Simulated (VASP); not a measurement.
Output of a VASP run:

**OSZICAR**
```
       N       E                     dE             d eps       ncg     rms          rms(c)
DAV:   1     0.722476505902E+02    0.72248E+02   -0.68652E+03   384   0.110E+03
DAV:   2    -0.381658380269E+01   -0.76064E+02   -0.71775E+02   464   0.202E+02
DAV:   3    -0.811972797872E+01   -0.43031E+01   -0.42814E+01   520   0.445E+01
DAV:   4    -0.836128973749E+01   -0.24156E+00   -0.24138E+00   580   0.101E+01
DAV:   5    -0.836467933984E+01   -0.33896E-02   -0.33894E-02   528   0.127E+00    0.144E+01
DAV:   6    -0.826260038278E+01    0.10208E+00   -0.20858E-01   464   0.265E+00    0.871E+00
DAV:   7    -0.826797186931E+01   -0.53715E-02   -0.23182E-01   532   0.319E+00    0.970E-01
DAV:   8    -0.826732853248E+01    0.64334E-03   -0.27530E-02   476   0.832E-01    0.278E-01
DAV:   9    -0.826759426177E+01   -0.26573E-03   -0.95122E-04   500   0.245E-01    0.891E-02
DAV:  10    -0.826781065990E+01   -0.21640E-03   -0.17447E-04   460   0.930E-02    0.188E-02
DAV:  11    -0.826783720407E+01   -0.26544E-04   -0.28465E-05   460   0.360E-02    0.236E-02
DAV:  12    -0.826783807167E+01   -0.86760E-06   -0.23827E-06   564   0.896E-03    0.287E-03
DAV:  13    -0.826783810661E+01   -0.34946E-07   -0.34141E-07   468   0.333E-03
   1 F= -.77935614E+01 E0= -.77935614E+01  d E =-.779356E+01
       N       E                     dE             d eps       ncg     rms          rms(c)
DAV:   1    -0.834497129543E+01   -0.77133E-01   -0.21215E+00   448   0.110E+01    0.206E+00
DAV:   2    -0.828197047561E+01    0.63001E-01   -0.16799E-01   504   0.341E+00    0.107E+00
DAV:   3    -0.825658012065E+01    0.25390E-01   -0.67297E-02   652   0.170E+00    0.679E-01
DAV:   4    -0.825769451819E+01   -0.11144E-02   -0.24653E-03   676   0.335E-01    0.344E-01
DAV:   5    -0.825842275056E+01   -0.72823E-03   -0.34746E-03   632   0.310E-01    0.630E-02
DAV:   6    -0.825844384520E+01   -0.21095E-04   -0.70682E-05   456   0.645E-02    0.307E-02
DAV:   7    -0.825843748214E+01    0.63631E-05   -0.64536E-06   520   0.233E-02    0.137E-02
DAV:   8    -0.825843595726E+01    0.15249E-05   -0.26410E-06   608   0.900E-03    0.430E-03
DAV:   9    -0.825843633773E+01   -0.38047E-06   -0.12071E-07   352   0.394E-03    0.114E-03
DAV:  10    -0.825843633369E+01    0.40395E-08   -0.17473E-08   280   0.103E-03
   2 F= -.78000849E+01 E0= -.78000849E+01  d E =-.652351E-02
       N       E                     dE             d eps       ncg     rms          rms(c)
DAV:   1    -0.826343010926E+01   -0.49938E-02   -0.54386E-02   448   0.177E+00    0.352E-01
DAV:   2    -0.826187683942E+01    0.15533E-02   -0.45410E-03   504   0.543E-01    0.186E-01
DAV:   3    -0.826124003367E+01    0.63681E-03   -0.12339E-03   660   0.233E-01    0.135E-01
DAV:   4    -0.826122316110E+01    0.16873E-04   -0.16178E-04   700   0.767E-02    0.734E-02
DAV:   5    -0.826123222210E+01   -0.90610E-05   -0.11515E-04   644   0.577E-02    0.104E-02
DAV:   6    -0.826123205080E+01    0.17130E-06   -0.19970E-06   448   0.106E-02    0.637E-03
DAV:   7    -0.826123187306E+01    0.17773E-06   -0.44347E-07   596   0.404E-03    0.123E-03
DAV:   8    -0.826123183360E+01    0.39463E-07   -0.20689E-08   252   0.124E-03
   3 F= -.78003430E+01 E0= -.78003430E+01  d E =-.678160E-02
```

OUTCAR:
```
------------------------ aborting loop because EDIFF is reached ----------------------------------------
  FORCE on cell =-STRESS in cart. coord.  units (eV):
  Direction    XX          YY          ZZ          XY          YZ          ZX
  --------------------------------------------------------------------------------------
  Total        0.4612745      0.4612745      0.4612745      0.0000000     -0.0000000     -0.0000000
  in kB       10.0083689     10.0083689     10.0083689      0.0000000     -0.0000000     -0.0000000
  external PRESSURE =       0.0083689 kB  Pullay stress =      10.0000000 kB
  volume of cell :       73.84
      direct lattice vectors                 reciprocal lattice vectors
     0.000000000  3.329856997  3.329856997    -0.150156598  0.150156598  0.150156598
     3.329856997  0.000000000  3.329856997     0.150156598 -0.150156598  0.150156598
     3.329856997  3.329856997  0.000000000     0.150156598  0.150156598 -0.150156598
 POSITION                                       TOTAL-FORCE (eV/Angst)
 -----------------------------------------------------------------------------------
      0.00000      0.00000      0.00000        -0.000000      0.000000      0.000000
      3.32986      3.32986      3.32986         0.000000     -0.000000     -0.000000
 -----------------------------------------------------------------------------------
    total drift:                                0.000000      0.000000      0.000000
  FREE ENERGIE OF THE ION-ELECTRON SYSTEM (eV)
  ---------------------------------------------------
  free  energy   TOTEN  =        -8.2612318336 eV

  energy  without entropy=       -8.2612318336  energy(sigma->0) =       -8.26123183
  enthalpy is  TOTEN    =        -7.8003430260 eV   P V=        0.4608888076

 reached required accuracy - stopping structural energy minimisation
```
(Selected blocks of OUTCAR.)

POSCAR:
```
SrTe
1
    0.0000000000     3.3617915910     3.3617915910
    3.3617915910     0.0000000000     3.3617915910
    3.3617915910     3.3617915910     0.0000000000
Sr Te
1 1
Direct
  0.0000000000   0.0000000000   0.0000000000
  0.5000000000   0.5000000000   0.5000000000
```

Task: Reconstruct the remaining input files.

Result: One answer among several that fit: the input of the run itself, PBE GGA, plane waves, VASP's PBE PAW potentials (set 64).

### KPOINTS
```
Automatic mesh
0
gamma
6 6 6
0 0 0
```

INCAR:
```
SIGMA  =  0.05
LASPH  =  .TRUE.   ! aspherical one-centre terms
PREC  =  Accurate
EDIFFG  =  -0.01   ! ionic stop
LMAXMIX  =  4   ! l cut-off of mixed one-centre charges
NSW  =  40   ! most ionic steps
ISMEAR  =  0   ! Gaussian
ISIF  =  3
LREAL  =  .FALSE.
IBRION  =  2
ENCUT  =  480   ! plane-wave cut-off (eV)
SYSTEM  =  SrTe
LCHARG  =  .FALSE.
PSTRESS  =  10   ! kbar
NELM  =  100
GGA  =  PE   ! PBE
LWAVE  =  .FALSE.
ALGO  =  Normal
EDIFF  =  1E-7   ! SCF stop (eV)
```

POTCAR, in this order: Sr_sv Te (PBE.64 set). Program: vasp_std.

Energy and stress use the plane-wave basis of the starting cell.

The compound is SrTe in the rock salt structure. This run relaxes it under an external pressure of 1 GPa. Symmetry was kept, so distortions that lower it aren't found.
